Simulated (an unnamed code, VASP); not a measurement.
**Cross-check of Ta2N between VASP and the unnamed code**

Wanted: the spread between two codes on one cell, functional and k mesh. The cell is taken from a series of runs on this material, whose earlier steps may have relaxed, scaled, displaced or heated it; both programs get it as it stands.

Method: plane waves, with VASP 6.6.1 beside it; PBEsol, in the unnamed code.

## Step 1: Starting point

The cell holds 3 atoms: 1 N and 2 Ta. Cell: a = 3.068 Å, b = 3.068 Å, c = 28.600 Å, α = 90.0°, β = 90.0°, γ = 120.0°. It derives from Ta2N. Vacuum lies along c.

Coordinates:

```cif
data_structure
_symmetry_space_group_name_H-M 'P 1'
_symmetry_Int_Tables_number 1
_cell_length_a 3.0681
_cell_length_b 3.0681
_cell_length_c 28.6000
_cell_angle_alpha 90.000
_cell_angle_beta 90.000
_cell_angle_gamma 120.000
_cell_volume 233.15
loop_
_atom_site_label
_atom_site_type_symbol
_atom_site_fract_x
_atom_site_fract_y
_atom_site_fract_z
_atom_site_occupancy
N1 N 0.00000 0.00000 0.34965 1
Ta2 Ta 0.33333 0.66667 0.38998 1
Ta3 Ta 0.66667 0.33333 0.30932 1
```

## Step 2: VASP: zone-centre phonons, PBEsol

Second derivatives magnify differences that forces hide, and they need a tight electronic threshold.

Lines of VASP's logs that name or quote its potential files are left out.

Input file INCAR:

```
SYSTEM = Ta2N
PREC = Accurate
ENCUT = 600
EDIFF = 1E-08
NELM = 120
ISMEAR = 1
SIGMA = 0.2
LREAL = .FALSE.
ALGO = Normal
GGA = PS
NBANDS = 19
LASPH = .TRUE.
LORBIT = 11
LWAVE = .FALSE.
LCHARG = .FALSE.
ISIF = 2
IBRION = 8
GGA_COMPAT = .FALSE.
NELMDL = -8
KPAR = 2
```

Input file POSCAR:

```
Ta2N
1.0
    3.0681275535      0.0000000000      0.0000000000
   -1.5340637768      2.6570764034      0.0000000000
    0.0000000000      0.0000000000     28.6000000000
N Ta
1 2
Direct
    0.0000000000      0.0000000000      0.3496503497
    0.3333333333      0.6666666667      0.3899813597
    0.6666666667      0.3333333333      0.3093193397
```

Input file KPOINTS:

```
Automatic mesh
0
Gamma
18 18 1
0 0 0
```

PAW data sets: N and Ta_pv (PBE family, release 64).

Run with:

```sh
$ mpirun -np 2 vasp_std
```

Numbers of over 12 decimals in the logs are rounded to 6 here.

Log:

```text
[banner, memory and clock lines left out]
running    2 mpi-ranks, on    1 nodes
 distrk:  each k-point on    1 cores,    2 groups
 distr:  one band on    1 cores,    1 groups

 POSCAR found type information on POSCAR N Ta
 POSCAR found :  2 types and       3 ions
|                                                                             |
|               ----> ADVICE to this user running VASP <----                  |
|                                                                             |
|     You enforced a specific xc type in the INCAR file but a different       |
|     [... a line on the potential file left out ...]
|     I HOPE YOU KNOW WHAT YOU ARE DOING!                                     |
|                                                                             |

 LDA part: xc-table for (Slater+PW92), standard interpolation
 POSCAR, INCAR and KPOINTS ok, starting setup
 FFT: planning ... GRIDC
 FFT: planning ... GRID_SOFT
 FFT: planning ... GRID
 WAVECAR not read
 entering main loop
       N       E                     dE             d eps       ncg     rms          rms(c)
DAV:   1     0.206889054439E+03    0.20689E+03   -0.14346E+04  1742   0.120E+03
DAV:   2    -0.190376867027E+02   -0.22593E+03   -0.22246E+03  1967   0.281E+02
DAV:   3    -0.365976683130E+02   -0.17560E+02   -0.17243E+02  1750   0.735E+01
DAV:   4    -0.371535593257E+02   -0.55589E+00   -0.54826E+00  1941   0.133E+01
DAV:   5    -0.371631537655E+02   -0.95944E-02   -0.95490E-02  1857   0.164E+00
DAV:   6    -0.371633620794E+02   -0.20831E-03   -0.20819E-03  2009   0.258E-01
DAV:   7    -0.371633664455E+02   -0.43661E-05   -0.43655E-05  1876   0.397E-02
DAV:   8    -0.371633666079E+02   -0.16236E-06   -0.16288E-06  2028   0.788E-03    0.281E+01
DAV:   9    -0.336493402962E+02    0.35140E+01   -0.27149E+01  1926   0.320E+01    0.129E+01
DAV:  10    -0.333253184801E+02    0.32402E+00   -0.30257E+00  1587   0.103E+01    0.554E+00
DAV:  11    -0.332390652506E+02    0.86253E-01   -0.38640E-01  1645   0.446E+00    0.506E-01
DAV:  12    -0.332361798191E+02    0.28854E-02   -0.62912E-02  1823   0.140E+00    0.287E-01
DAV:  13    -0.332355749939E+02    0.60483E-03   -0.15264E-02  1908   0.866E-01    0.141E-01
DAV:  14    -0.332352553073E+02    0.31969E-03   -0.30792E-03  1744   0.349E-01    0.363E-02
[...]
DAV:  22    -0.332360235252E+02   -0.80618E-05   -0.25175E-07  1706   0.192E-03    0.478E-04
DAV:  23    -0.332360336102E+02   -0.10085E-04   -0.32267E-07  1212   0.159E-03    0.243E-04
DAV:  24    -0.332360371449E+02   -0.35347E-05   -0.14583E-07  1314   0.766E-04    0.200E-04
DAV:  25    -0.332360378572E+02   -0.71234E-06   -0.12496E-08  1327   0.368E-04    0.715E-05
DAV:  26    -0.332360382102E+02   -0.35301E-06   -0.84850E-09  1175   0.242E-04    0.380E-05
DAV:  27    -0.332360382433E+02   -0.33011E-07   -0.31535E-10   890   0.880E-05    0.228E-05
DAV:  28    -0.332360382623E+02   -0.19077E-07   -0.30461E-10   866   0.773E-05    0.482E-06
DAV:  29    -0.332360382633E+02   -0.92541E-09    0.82626E-11   775   0.265E-05
   1 F= -.33236038E+02 E0= -.33237057E+02  d E =0.305593E-02
 Linear response reoptimize wavefunctions to high precision
DAV:   1    -0.332360382647E+02   -0.14670E-08    0.12199E-10   805   0.135E-05
DAV:   2    -0.332360382647E+02   -0.25466E-10    0.13384E-10   775   0.619E-06
 Linear response DOF=           4
 Linear response progress:
  Degree of freedom:   1/  4
       N       E                     dE             d eps       ncg     rms          rms(c)
RMM:   1    -0.231839114452E+00   -0.23184E+00    0.20980E-01  7319   0.287E+00
RMM:   2    -0.227399097030E+00    0.44400E-02   -0.17653E-02  5719   0.630E-01    0.279E-01
RMM:   3    -0.228458744099E+00   -0.10596E-02   -0.29182E-03  6277   0.234E-01    0.155E-01
RMM:   4    -0.229826412219E+00   -0.13677E-02   -0.68019E-04  5800   0.131E-01    0.245E-02
RMM:   5    -0.229818749905E+00    0.76623E-05   -0.70519E-05  6580   0.392E-02    0.796E-03
RMM:   6    -0.229770599345E+00    0.48151E-04   -0.88574E-06  6759   0.122E-02    0.596E-03
RMM:   7    -0.229763187702E+00    0.74116E-05   -0.86603E-07  6468   0.315E-03    0.460E-03
RMM:   8    -0.229761401022E+00    0.17867E-05   -0.31265E-07  5542   0.238E-03    0.145E-03
RMM:   9    -0.229758571684E+00    0.28293E-05   -0.14754E-07  6516   0.873E-04    0.172E-04
RMM:  10    -0.229759747718E+00   -0.11760E-05   -0.63935E-08  6816   0.345E-04    0.276E-04
RMM:  11    -0.229760135625E+00   -0.38791E-06   -0.96231E-08  5832   0.201E-04    0.117E-04
RMM:  12    -0.229760403881E+00   -0.26826E-06   -0.36550E-08  6306   0.104E-04    0.208E-05
RMM:  13    -0.229760444627E+00   -0.40746E-07   -0.74169E-08  7067   0.707E-05    0.203E-06
RMM:  14    -0.229760444258E+00    0.36915E-09   -0.37299E-08  6370   0.575E-05    0.403E-06
 first order change of Fermi-energy   0.49270E-02
 force on displaced ion       1 direction 1 : -14.803   0.000   0.000
 Linear response progress:
  Degree of freedom:   2/  4
       N       E                     dE             d eps       ncg     rms          rms(c)
RMM:   1    -0.266394328956E+00   -0.26639E+00    0.21475E-01  2921   0.288E+00
RMM:   2    -0.261093444243E+00    0.53009E-02   -0.15213E-02  2381   0.652E-01    0.520E-01
RMM:   3    -0.261892502400E+00   -0.79906E-03   -0.21432E-03  2493   0.222E-01    0.314E-01
RMM:   4    -0.263714454832E+00   -0.18220E-02   -0.11658E-03  2330   0.171E-01    0.878E-02
RMM:   5    -0.263372021874E+00    0.34243E-03   -0.43104E-04  2435   0.964E-02    0.196E-02
RMM:   6    -0.263160378181E+00    0.21164E-03   -0.39340E-05  2413   0.327E-02    0.578E-03
RMM:   7    -0.263101986633E+00    0.58392E-04   -0.53184E-06  2536   0.103E-02    0.192E-03
RMM:   8    -0.263107640063E+00   -0.56534E-05   -0.50260E-07  2539   0.381E-03    0.521E-04
RMM:   9    -0.263107472361E+00    0.16770E-06   -0.11521E-07  2630   0.137E-03    0.220E-04
RMM:  10    -0.263109124830E+00   -0.16525E-05    0.64071E-08  2653   0.586E-04    0.106E-04
RMM:  11    -0.263107964400E+00    0.11604E-05    0.12360E-07  2521   0.288E-04    0.689E-05
RMM:  12    -0.263108179115E+00   -0.21471E-06    0.76983E-08  2445   0.275E-04    0.533E-05
RMM:  13    -0.263107954744E+00    0.22437E-06    0.49717E-08  2510   0.182E-04    0.171E-05
RMM:  14    -0.263107889174E+00    0.65570E-07    0.37110E-08  2684   0.127E-04    0.220E-05
RMM:  15    -0.263108062470E+00   -0.17330E-06   -0.11917E-08  2469   0.118E-04    0.187E-05
RMM:  16    -0.263108009937E+00    0.52533E-07   -0.31283E-08  2446   0.777E-05    0.636E-06
RMM:  17    -0.263107973542E+00    0.36394E-07   -0.46025E-08  2478   0.701E-05    0.221E-06
RMM:  18    -0.263107983760E+00   -0.10218E-07   -0.61181E-08  2606   0.599E-05    0.168E-06
RMM:  19    -0.263107982629E+00    0.11311E-08   -0.60120E-08  2408   0.512E-05    0.737E-07
 first order change of Fermi-energy   0.19261E-02
 force on displaced ion       1 direction 3 :   0.000   0.000 -17.306
 Linear response progress:
  Degree of freedom:   3/  4
       N       E                     dE             d eps       ncg     rms          rms(c)
RMM:   1    -0.133083748021E+00   -0.13308E+00    0.12578E+01  6279   0.257E+01
RMM:   2    -0.162765452985E+00   -0.29682E-01   -0.42193E-02  9637   0.166E+00    0.220E-01
RMM:   3    -0.162059118535E+00    0.70633E-03   -0.70742E-03 10800   0.448E-01    0.122E-01
RMM:   4    -0.161254386038E+00    0.80473E-03   -0.90913E-04 12383   0.170E-01    0.380E-02
RMM:   5    -0.161086208982E+00    0.16818E-03   -0.85543E-05 13234   0.469E-02    0.116E-02
RMM:   6    -0.161075844363E+00    0.10365E-04   -0.26056E-05 12148   0.211E-02    0.760E-03
RMM:   7    -0.161072854514E+00    0.29898E-05   -0.34909E-05 11977   0.113E-02    0.217E-03
RMM:   8    -0.161075704213E+00   -0.28497E-05   -0.26439E-05 13655   0.494E-03    0.105E-03
RMM:   9    -0.161074699155E+00    0.10051E-05   -0.21200E-05 12390   0.241E-03    0.259E-04
RMM:  10    -0.161075768040E+00   -0.10689E-05   -0.14541E-05 12750   0.117E-03    0.135E-04
RMM:  11    -0.161076185518E+00   -0.41748E-06   -0.89278E-06 13183   0.672E-04    0.377E-05
RMM:  12    -0.161076255259E+00   -0.69741E-07   -0.60371E-06 13435   0.419E-04    0.220E-05
RMM:  13    -0.161076302644E+00   -0.47385E-07   -0.37419E-06 12822   0.291E-04    0.118E-05
RMM:  14    -0.161076351312E+00   -0.48667E-07   -0.26101E-06 13206   0.219E-04    0.696E-06
RMM:  15    -0.161076403343E+00   -0.52032E-07   -0.16174E-06 12836   0.174E-04    0.275E-06
RMM:  16    -0.161076416414E+00   -0.13070E-07   -0.11587E-06 13746   0.139E-04    0.161E-06
RMM:  17    -0.161076420747E+00   -0.43337E-08   -0.74747E-07 11548   0.117E-04    0.191E-06
RMM:  18    -0.161076407728E+00    0.13019E-07   -0.55320E-07 10271   0.103E-04    0.426E-06
RMM:  19    -0.161076417750E+00   -0.10021E-07   -0.40139E-07 10146   0.935E-05    0.317E-06
RMM:  20    -0.161076419539E+00   -0.17895E-08   -0.27897E-07  8973   0.853E-05    0.314E-06
RMM:  21    -0.161076422439E+00   -0.28995E-08   -0.19937E-07  9238   0.800E-05    0.297E-06
RMM:  22    -0.161076414534E+00    0.79049E-08   -0.15078E-07  7423   0.757E-05    0.422E-06
RMM:  23    -0.161076429725E+00   -0.15191E-07   -0.11024E-07 10983   0.736E-05    0.231E-06
RMM:  24    -0.161076431655E+00   -0.19303E-08   -0.77803E-08  6597   0.702E-05    0.209E-06
 first order change of Fermi-energy  -0.10515E-03
 force on displaced ion       2 direction 1 :  -8.639   0.000  -0.000
 Linear response progress:
  Degree of freedom:   4/  4
       N       E                     dE             d eps       ncg     rms          rms(c)
RMM:   1    -0.233793461767E+00   -0.23379E+00    0.12187E+01  1422   0.258E+01
RMM:   2    -0.269062151166E+00   -0.35269E-01   -0.51960E-02  2236   0.178E+00    0.477E-01
RMM:   3    -0.269263486208E+00   -0.20134E-03   -0.59387E-03  2373   0.388E-01    0.289E-01
RMM:   4    -0.272224048526E+00   -0.29606E-02   -0.64605E-03  2650   0.354E-01    0.274E-01
RMM:   5    -0.268868497842E+00    0.33556E-02   -0.26352E-03  2497   0.218E-01    0.347E-02
RMM:   6    -0.268653659972E+00    0.21484E-03   -0.21264E-04  2692   0.708E-02    0.116E-02
RMM:   7    -0.268619149142E+00    0.34511E-04   -0.36719E-05  2649   0.218E-02    0.598E-03
RMM:   8    -0.268596128704E+00    0.23020E-04   -0.74990E-06  2634   0.108E-02    0.206E-03
RMM:   9    -0.268604300978E+00   -0.81723E-05   -0.37825E-06  2749   0.542E-03    0.881E-04
RMM:  10    -0.268603437653E+00    0.86332E-06    0.24357E-07  2761   0.217E-03    0.528E-04
RMM:  11    -0.268603179985E+00    0.25767E-06    0.13018E-07  2463   0.155E-03    0.230E-04
RMM:  12    -0.268603365341E+00   -0.18536E-06    0.77428E-07  2748   0.793E-04    0.133E-04
RMM:  13    -0.268603619712E+00   -0.25437E-06    0.43680E-07  2556   0.709E-04    0.948E-05
RMM:  14    -0.268603812591E+00   -0.19288E-06    0.41856E-07  2776   0.479E-04    0.597E-05
RMM:  15    -0.268603729494E+00    0.83097E-07    0.38494E-07  2577   0.354E-04    0.411E-05
RMM:  16    -0.268603793339E+00   -0.63845E-07    0.34642E-07  2570   0.217E-04    0.307E-05
RMM:  17    -0.268603905411E+00   -0.11207E-06    0.32827E-07  2565   0.207E-04    0.110E-05
RMM:  18    -0.268603908808E+00   -0.33971E-08    0.26137E-07  2790   0.160E-04    0.684E-06
RMM:  19    -0.268603896648E+00    0.12160E-07    0.18630E-07  2711   0.124E-04    0.435E-06
RMM:  20    -0.268603920963E+00   -0.24315E-07    0.13420E-07  2592   0.110E-04    0.204E-06
RMM:  21    -0.268603919647E+00    0.13157E-08    0.85311E-08  2703   0.900E-05    0.299E-06
 first order change of Fermi-energy   0.15191E+00
 force on displaced ion       2 direction 3 :   0.000  -0.000 -16.360
 Linear response finished
```

OUTCAR, selected parts (step 2):

```text
ion  position               nearest neighbor table
   1  0.000  0.000  0.350-   2 2.11   3 2.11   3 2.11   2 2.11   3 2.11   2 2.11
   2  0.333  0.667  0.390-   1 2.11   1 2.11   1 2.11   3 2.91   3 2.91   3 2.91
   3  0.667  0.333  0.309-   1 2.11   1 2.11   1 2.11   2 2.91   2 2.91   2 2.91

  LATTYP: Found a hexagonal cell.
 ALAT       =     3.0681275535
 C/A-ratio  =     9.3216463466

 Subroutine GETGRP returns: Found 12 space group operations
 (whereof  6 operations were pure point group operations)

The static configuration has the point symmetry C_3v.
 The point group associated with its full space group is D_3d.

 Found     37 irreducible k-points:

   k-points           NKPTS =     37   k-points in BZ     NKDIM =     37   number of bands    NBANDS=     19

   dimension x,y,z NGX =    28 NGY =   28 NGZ =  240
   dimension x,y,z NGXF=    56 NGYF=   56 NGZF=  480

   ENCUT  =  600.0 eV  44.10 Ry    6.64 a.u.   6.13  6.13 57.12*2*pi/ulx,y,z

   NELECT =      27.0000    total number of electrons

 k-points in reciprocal lattice and weights: Automatic mesh
   0.00000000  0.00000000  0.00000000       0.003
   0.05555556  0.00000000  0.00000000       0.019
   0.11111111  0.00000000  0.00000000       0.019
   0.16666667  0.00000000  0.00000000       0.019
   0.22222222  0.00000000  0.00000000       0.019
   0.27777778  0.00000000  0.00000000       0.019
   0.33333333  0.00000000  0.00000000       0.019
   0.38888889 -0.00000000  0.00000000       0.019
   0.44444444  0.00000000  0.00000000       0.019
[...]
0.33333333  0.27777778  0.00000000       0.037
   0.33333333  0.33333333  0.00000000       0.006

 average (electrostatic) potential at core
       1 -73.8746       2 -45.7937       3 -45.7937

  Total        0.1644818      0.1644818      0.1188322     -0.0000000      0.0000000     -0.0000000
  in kB        1.1302768      1.1302768      0.8165848     -0.0000000      0.0000000     -0.0000000
  external PRESSURE =       1.0257128 kB  Pullay stress =       0.0000000 kB

  energy-cutoff  :      600.00
  volume of cell :      233.15
      direct lattice vectors                 reciprocal lattice vectors
     3.068127554  0.000000000  0.000000000     0.325931690  0.188176749  0.000000000
    -1.534063777  2.657076403  0.000000000     0.000000000  0.376353498  0.000000000
     0.000000000  0.000000000 28.600000000     0.000000000  0.000000000  0.034965035

 POSITION                                       TOTAL-FORCE (eV/Angst)
 -----------------------------------------------------------------------------------
      0.00000      0.00000     10.00000        -0.000000      0.000000      0.000000
     -0.00000      1.77138     11.15347        -0.000000     -0.000000      0.067453
      1.53406      0.88569      8.84653         0.000000      0.000000     -0.067453
 -----------------------------------------------------------------------------------
    total drift:                               -0.000000      0.000000     -0.000030

 Eigenvectors and eigenvalues of the dynamical matrix
 ----------------------------------------------------

   1 f  =   17.713451 THz   111.296895 2PiTHz  590.857124 cm-1    73.256914 meV
             X         Y         Z           dx          dy          dz
      0.000000  0.000000 10.000000    -0.000000   -0.000000    0.981209
     -0.000000  1.771384 11.153467     0.000000    0.000000   -0.136436
      1.534064  0.885692  8.846533     0.000000    0.000000   -0.136436

   2 f  =   16.383158 THz   102.938416 2PiTHz  546.483316 cm-1    67.755265 meV
             X         Y         Z           dx          dy          dz
      0.000000  0.000000 10.000000    -0.564186    0.802754   -0.000000
     -0.000000  1.771384 11.153467     0.078506   -0.111702   -0.000000
      1.534064  0.885692  8.846533     0.078506   -0.111702   -0.000000

   3 f  =   16.383158 THz   102.938416 2PiTHz  546.483316 cm-1    67.755265 meV
             X         Y         Z           dx          dy          dz
      0.000000  0.000000 10.000000     0.802754    0.564186    0.000000
     -0.000000  1.771384 11.153467    -0.111702   -0.078506    0.000000
      1.534064  0.885692  8.846533    -0.111702   -0.078506    0.000000

   4 f  =    5.701880 THz    35.825967 2PiTHz  190.194235 cm-1    23.581069 meV
             X         Y         Z           dx          dy          dz
      0.000000  0.000000 10.000000     0.000000    0.000000    0.000000
     -0.000000  1.771384 11.153467    -0.000000   -0.000000   -0.707107
      1.534064  0.885692  8.846533     0.000000    0.000000    0.707107

   5 f  =    3.651069 THz    22.940342 2PiTHz  121.786545 cm-1    15.099600 meV
             X         Y         Z           dx          dy          dz
      0.000000  0.000000 10.000000     0.000000   -0.000000    0.000000
     -0.000000  1.771384 11.153467     0.406606   -0.578508    0.000000
      1.534064  0.885692  8.846533    -0.406606    0.578508    0.000000

   6 f  =    3.651069 THz    22.940342 2PiTHz  121.786545 cm-1    15.099600 meV
             X         Y         Z           dx          dy          dz
      0.000000  0.000000 10.000000     0.000000    0.000000   -0.000000
     -0.000000  1.771384 11.153467    -0.578508   -0.406606   -0.000000
      1.534064  0.885692  8.846533     0.578508    0.406606   -0.000000

   7 f/i=    0.000815 THz     0.005120 2PiTHz    0.027179 cm-1     0.003370 meV
             X         Y         Z           dx          dy          dz
      0.000000  0.000000 10.000000    -0.000000   -0.000000    0.192949
     -0.000000  1.771384 11.153467    -0.000000   -0.000000    0.693819
      1.534064  0.885692  8.846533    -0.000000   -0.000000    0.693819

   8 f/i=    0.001467 THz     0.009216 2PiTHz    0.048924 cm-1     0.006066 meV
             X         Y         Z           dx          dy          dz
      0.000000  0.000000 10.000000    -0.185285   -0.054316   -0.000000
     -0.000000  1.771384 11.153467    -0.665783   -0.195172   -0.000000
      1.534064  0.885692  8.846533    -0.665783   -0.195172   -0.000000

   9 f/i=    0.001467 THz     0.009216 2PiTHz    0.048924 cm-1     0.006066 meV
             X         Y         Z           dx          dy          dz
      0.000000  0.000000 10.000000    -0.054316    0.185285    0.000000
     -0.000000  1.771384 11.153467    -0.195172    0.665783    0.000000
      1.534064  0.885692  8.846533    -0.195172    0.665783    0.000000

 ELASTIC MODULI CONTR FROM IONIC RELAXATION (kBar)
 Direction    XX          YY          ZZ          XY          YZ          ZX
 --------------------------------------------------------------------------------
 XX        -193.0437   -190.4110   -290.4663      0.0000     11.3718     -0.0000
 YY        -190.4110   -193.0437   -290.4663      0.0000    -11.3718      0.0000
 ZZ        -290.4663   -290.4663   -440.0554      0.0000      0.0000      0.0000
 XY           0.0000      0.0000      0.0000     -1.3163      0.0000     14.7091
 YZ          11.3718    -11.3718      0.0000      0.0000    -98.2417      0.0000
 ZX          -0.0000      0.0000      0.0000     14.7091      0.0000   -164.3643
 --------------------------------------------------------------------------------
```

This run has no spin polarisation. Its electron count is odd, so without a moment it is a metal by construction.

[end of part 1 of 2]

[Lines on the potential files, build, host, timing and source positions are cut from VASP's logs without a mark.]

[Logs are printed without paths, hosts, clocks, repeated set-up lines and the standing remarks that a program may print on its own settings, such as how far it seeks lower states.]

[Hosts, paths, dates, database ids (printed as entryN), source tags and the programs' standing remarks are cut or masked in the printed files.]

[VASP runs that did not converge can be left out without a line of their own.]
